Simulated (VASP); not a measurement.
# Nb4CoP (P1) in VASP: single point with r2SCAN

Aim: the single point of Nb4CoP with r2SCAN.

Program: VASP 6.6.1. These are calculated values, not measurements. Logs are shortened: lines on timing, memory, paths and dates and some standing lists are left out, and cuts for length are marked.

## 1. The cell of the first run

The typed cell holds 12 atoms: a = 6.085 Å, b = 6.073 Å, c = 4.949 Å, α = 90.10°, β = 89.91°, γ = 89.85°.

## 2. Single point, r2SCAN

POSCAR

```
Nb4CoP
1.0
    6.0845310000      0.0081290000      0.0046690000
    0.0081290000      6.0727780000     -0.0053880000
    0.0038130000     -0.0043990000      4.9485350000
P Co Nb
2 2 8
Direct
    0.4892130000      0.4951660000      0.2388290000
    0.4999180000      0.5059000000      0.7379460000
    0.0012920000      0.9900160000      0.2478230000
    0.0029180000      0.0032120000      0.7458960000
    0.1660110000      0.6806040000      0.0112270000
    0.3343480000      0.1646880000      0.0170060000
    0.8372840000      0.3396610000      0.9938410000
    0.6713470000      0.8263550000      0.0037270000
    0.1536620000      0.3402080000      0.4949950000
    0.3246870000      0.8406830000      0.5011400000
    0.8297300000      0.6639480000      0.5011410000
    0.6606140000      0.1623730000      0.5001410000
```

INCAR.step1

```
SYSTEM = Nb4CoP
ALGO = Normal ; EDIFF = 1E-4
ENCUT = 520 ; GGA = PE
ISMEAR = -1 ; LASPH = .True.
LCHARG = .False. ; LREAL = .False.
LWAVE = .True. ; NBANDS = 78
NELM = 80 ; PREC = Accurate
SIGMA = 0.0821
```

INCAR.step2

```
SYSTEM = Nb4CoP
ALGO = Normal ; EDIFF = 1E-7
ENCUT = 520 ; ISIF = 2
ISMEAR = -1 ; ISTART = 1
LASPH = .True. ; LCHARG = .True.
LELF = .True. ; LMIXTAU = .True.
LREAL = .False. ; LVHAR = .True.
LWAVE = .False. ; METAGGA = R2SCAN
NBANDS = 78 ; NELM = 80
PREC = Accurate ; SIGMA = 0.0821
```

KPOINTS

```
Automatic mesh
0
Gamma
  3 3 4
  0 0.5 0.5
```

Potentials or basis: VASP PAW PBE potentials, release 64 (P, Co, Nb_sv).

Launch:

```console
$ cat potpaw_PBE.64/P/POTCAR potpaw_PBE.64/Co/POTCAR potpaw_PBE.64/Nb_sv/POTCAR > POTCAR
$ cp INCAR.step1 INCAR
$ mpirun -np 1 vasp_std > vasp.out
$ cp INCAR.step2 INCAR
$ mpirun -np 1 vasp_std > vasp.out
```

OUTCAR:

```text
SYSTEM = Nb4CoP
   EDIFF = 1E-7
   ENCUT = 520
   ISIF = 2
   ISMEAR = -1
   ISTART = 1
   LASPH = .True.
   LREAL = .False.
   METAGGA = R2SCAN
   NELM = 80
   PREC = Accurate

 ion  position               nearest neighbor table
   1  0.489  0.495  0.239-   2 2.47   6 2.48   2 2.48   5 2.53   8 2.58   9 2.58   7 2.61  12 2.62
                            11 2.65  10 2.66
   2  0.500  0.506  0.738-   1 2.47   1 2.48  11 2.52   8 2.57  10 2.58  12 2.58   7 2.61   9 2.63
                             5 2.66   6 2.69
   3  0.001  0.990  0.248-   5 2.43   4 2.47   4 2.49  10 2.50   8 2.55   6 2.56  11 2.57   9 2.62
                            12 2.63   7 2.66
   4  0.003  0.003  0.746-   3 2.47   3 2.49  10 2.50   5 2.56   9 2.57   7 2.58  12 2.60  11 2.61
                             6 2.62   8 2.62
   5  0.166  0.681  0.011-   3 2.43   1 2.53   4 2.56   2 2.66  10 2.79  10 2.87   7 2.88
   6  0.334  0.165  0.017-   1 2.48   3 2.56   4 2.62   2 2.69   9 2.81   8 2.90   9 3.00
   7  0.837  0.340  0.994-   4 2.58   1 2.61   2 2.61   3 2.66  12 2.88   5 2.88  12 2.93
   8  0.671  0.826  0.004-   3 2.55   2 2.57   1 2.58   4 2.62  11 2.82  11 2.84   6 2.90
   9  0.154  0.340  0.495-   4 2.57   1 2.58   3 2.62   2 2.63  11 2.78   6 2.81   6 3.00
  10  0.325  0.841  0.501-   4 2.50   3 2.50   2 2.58   1 2.66   5 2.79  12 2.83   5 2.87
  11  0.830  0.664  0.501-   2 2.52   3 2.57   4 2.61   1 2.65   9 2.78   8 2.82   8 2.84
  12  0.661  0.162  0.500-   2 2.58   4 2.60   1 2.62   3 2.63  10 2.83   7 2.88   7 2.93

  LATTYP: Found a triclinic cell.
 ALAT       =     6.0727858309
 B/A-ratio  =     1.4174739664
 C/A-ratio  =     0.8148712242
 COS(alpha) =     0.0001661286
 COS(beta)  =     0.0017751531
 COS(gamma) =     0.7073703776

  Lattice vectors:

 A1 = (   0.0081290000,   6.0727780000,  -0.0053880000)
 A2 = (   6.0926600000,   6.0809070000,  -0.0007190000)
 A3 = (  -0.0038130000,   0.0043990000,  -4.9485350000)

Analysis of symmetry for initial positions (statically):
=====================================================================
 Subroutine PRICEL returns:
 Original cell was already a primitive cell.

 Routine SETGRP: Setting up the symmetry group for a
 triclinic supercell.

 Subroutine GETGRP returns: Found  1 space group operations
 (whereof  1 operations were pure point group operations)
 out of a pool of  2 trial point group operations.

The static configuration has the point symmetry C_1 .

Analysis of symmetry for dynamics (positions and initial velocities):
=====================================================================
 Subroutine PRICEL returns:
 Original cell was already a primitive cell.

[... 135 lines left out ...]
   ISMEAR =    -1;   SIGMA  =   0.08  broadening in eV -4-tet -1-fermi 0-gaus
   EFERMI_NEDOS =   21; number of points for ismear=-14 and -15
   IALGO  =     38    algorithm
   IMIX   =      4    mixing-type and parameters
     AMIX     =   0.40;   BMIX     =  1.00
     AMIX_MAG =   1.60;   BMIX_MAG =  1.00
  volume/ion in A,a.u.               =      15.24       102.83
  Fermi-wavevector in a.u.,A,eV,Ry     =   1.468598  2.775247 29.344768  2.156780
  Thomas-Fermi vector in A             =   2.584076
   LORBIT       =      0    0 simple, 1 ext, 2 COOP (PROOUT), +10 PAW based schemes
   METAGGA = R2SCAN    functional components
   LHFCALC =     F    Hartree Fock is set to
   AEXX    =    0.0000 exact exchange contribution
   IVDW    =     0    specifies the selected vdW correction
   LEPSILON=     F    determine dielectric tensor
   LRPA    =     F    only Hartree local field effects (RPA)
 non-spin polarized calculation
  energy-cutoff  :      520.00
  volume of cell :      182.85
 maximum number of plane-waves:      4941
 NGX is ok and might be reduce to    48
   NGX = 23   NGY = 23   NGZ = 19

 number of electron     132.0000003 magnetization

 Free energy of the ion-electron system (eV)
  ---------------------------------------------------
  ext. energy  EPLUGINS =         0.00000000
  ---------------------------------------------------
  free energy    TOTEN  =      -248.22324326 eV

  energy without entropy =     -248.01005560  energy(sigma->0) =     -248.11664943

 E-fermi :  11.9797     XC(G=0): -13.8804

 val. band max:       11.9634359722   @ k =  -0.0000   0.5000   0.3750
 cond. band min:      11.9895001128   @ k =   0.3333   0.1667   0.3750
 fundamental gap:      0.0260641406
 Fermi energy:        11.9797055496

 k-point     1 :      -0.0000    0.1667    0.1250
  band No.  band energies     occupation
      1     -44.5922      2.00000
      2     -44.4987      2.00000
      3     -44.4837      2.00000
      4     -44.4597      2.00000
      5     -44.4374      2.00000
      6     -44.4206      2.00000
[... 1447 lines left out ...]
     77      14.5359      0.00000
     78      14.6437      0.00000

------------------------ aborting loop because EDIFF is reached ----------------------------------------

  FORCE on cell =-STRESS in cart. coord.  units (eV):
  Direction    XX          YY          ZZ          XY          YZ          ZX
  --------------------------------------------------------------------------------------
  -------------------------------------------------------------------------------------
  Total        6.6725381      6.4213439      7.7124235     -0.3162912      0.6135706     -0.0831665
  in kB       58.4671416     56.2660894     67.5789861     -2.7714552      5.3763227     -0.7287340
  external PRESSURE =      60.7707390 kB  Pullay stress =       0.0000000 kB

 VOLUME and BASIS-vectors are now :
 -----------------------------------------------------------------------------
  energy-cutoff  :      520.00
  volume of cell :      182.85
      direct lattice vectors                 reciprocal lattice vectors
     6.084531000  0.008129000  0.004669000     0.164351596 -0.000220113 -0.000126834
     0.008129000  6.072778000 -0.005388000    -0.000220113  0.164669708  0.000146553
     0.003813000 -0.004399000  4.948535000    -0.000155307  0.000179501  0.202080289

 POSITION                                       TOTAL-FORCE (eV/Angst)
 -----------------------------------------------------------------------------------
      2.98157      3.00996      1.18147         0.822873      0.570036      0.651068
      3.04869      3.07304      3.65136        -0.654380     -0.562089      0.390662
      0.01685      6.01107      1.22103        -0.491673      1.025444      0.065037
      0.02062      0.01625      3.69109        -0.422878      0.133273      0.273344
      1.01567      4.13446      0.05267        -0.723766     -1.197769     -0.812423
      2.03575      1.00276      0.08483        -0.117317     -0.651912     -1.194978
      5.10103      2.06512      4.92014         0.346124     -0.302881      0.249865
      4.09156      5.02371      0.01713        -0.410596      1.335814     -0.083336
      0.93961      2.06508      2.44838        -0.109816     -0.221170      0.508365
      1.98431      5.10572      2.47690         0.699409      0.380345      0.278529
      5.05583      4.03655      2.48021         0.837576     -0.150385     -0.192517
      4.02275      0.98923      2.47717         0.224444     -0.358705     -0.133615
 -----------------------------------------------------------------------------------
    total drift:                                0.000215     -0.000218     -0.001919

  FREE ENERGIE OF THE ION-ELECTRON SYSTEM (eV)
  ---------------------------------------------------
  free  energy   TOTEN  =      -248.2232432550 eV

  energy  without entropy=     -248.0100556016  energy(sigma->0) =     -248.11664943
```

OSZICAR.step1:

```text
N       E                     dE             d eps       ncg     rms          rms(c)
DAV:   1     0.198266175584E+04    0.19827E+04   -0.66518E+04  2808   0.187E+03
DAV:   2     0.129422512370E+03   -0.18532E+04   -0.18183E+04  2880   0.742E+02
DAV:   3    -0.822426892844E+02   -0.21167E+03   -0.19819E+03  3744   0.208E+02
DAV:   4    -0.116818899764E+03   -0.34576E+02   -0.33524E+02  4600   0.712E+01
DAV:   5    -0.119045164761E+03   -0.22263E+01   -0.21921E+01  4928   0.172E+01    0.287E+01
DAV:   6    -0.122356635327E+03   -0.33115E+01   -0.83491E+01  4168   0.732E+01    0.301E+01
DAV:   7    -0.113352763930E+03    0.90039E+01   -0.58245E+01  4076   0.674E+01    0.208E+01
DAV:   8    -0.111963449190E+03    0.13893E+01   -0.20691E+01  4008   0.296E+01    0.824E+00
DAV:   9    -0.112104824482E+03   -0.14138E+00   -0.61624E+00  4520   0.212E+01    0.848E+00
DAV:  10    -0.111698894997E+03    0.40593E+00   -0.23171E+00  4496   0.129E+01    0.360E+00
DAV:  11    -0.111716419465E+03   -0.17524E-01   -0.44726E-01  4384   0.400E+00    0.222E+00
DAV:  12    -0.111720709958E+03   -0.42905E-02   -0.16051E-01  4080   0.264E+00    0.791E-01
DAV:  13    -0.111717425289E+03    0.32847E-02   -0.54985E-02  4192   0.193E+00    0.457E-01
DAV:  14    -0.111716137701E+03    0.12876E-02   -0.12182E-02  4504   0.817E-01    0.142E-01
DAV:  15    -0.111716149478E+03   -0.11777E-04   -0.20260E-03  3568   0.249E-01    0.733E-02
DAV:  16    -0.111716187723E+03   -0.38245E-04   -0.38405E-04  2632   0.155E-01
   1 F= -.11171619E+03 E0= -.11159785E+03  d E =-.236671E+00
```

Wall time 36 min (1 thread of AMD EPYC 7R43 (Zen 3), shared host); peak memory 0.4 GiB.

What came out:

```yaml
Free_energy: -248.2232 eV
Pressure: 6.1 GPa
Largest_force: 1.618 eV/Å
Band_gap_on_the_k_mesh: zero (filled and empty bands touch)
```

Forces in eV/Å, atoms in the order of the input:
```
P    0.823  0.570  0.651
P   -0.654 -0.562  0.391
Co  -0.492  1.025  0.065
Co  -0.423  0.133  0.273
Nb  -0.724 -1.198 -0.812
Nb  -0.117 -0.652 -1.195
Nb   0.346 -0.303  0.250
Nb  -0.411  1.336 -0.083
Nb  -0.110 -0.221  0.508
Nb   0.699  0.380  0.279
Nb   0.838 -0.150 -0.193
Nb   0.224 -0.359 -0.134
```

Levels at points of the mesh, in eV from the Fermi level:
```
           k point  band 64  band 65  band 66  band 67  band 68  band 69
(0.00, 0.17, 0.12)    -0.61    -0.21    -0.13     0.15     0.46     0.79
```

Caveat: the cell stands under pressure; the PAW data sets were made with another functional, which shifts forces and pressure a little; the run has no spin polarisation. Spin polarisation is off, so any magnetic state and its effect on volume and gap are missing.

The gap in the log of VASP goes by the Fermi energy; the results here count the filled bands.